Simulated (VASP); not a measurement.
Input:

```
EuO
1.0
    0.00000     2.44247     2.44247
    2.44247     0.00000     2.44247
    2.44247     2.44247     0.00000
Eu O
1 1
Direct
  0.00000   0.00000   0.00000
  0.50000   0.50000   0.50000
```

Calculation: PBE GGA with D4 dispersion, VASP's PBE PAW potentials (set 64) (plane waves; VASP 6.6.1). Run with 520 eV cut-off, 9×9×9 Γ-centred mesh, Gaussian smearing of 0.050 eV, potentials Eu_2 O.

The 4f electrons are frozen in the core of the lanthanide potential, so 4f levels, which can set the real gap, and their magnetism are missing.

Q: Give the stress tensor in GPa (positive for a compressed cell).

A: 
```
3.89  0.00  0.00
0.00  3.89  0.00
0.00  0.00  3.89
```
The pressure is its mean diagonal, 3.89 GPa.

The compound is EuO in the rock salt structure. This cell is one point of a volume scan, at 0.97 of the reference volume.
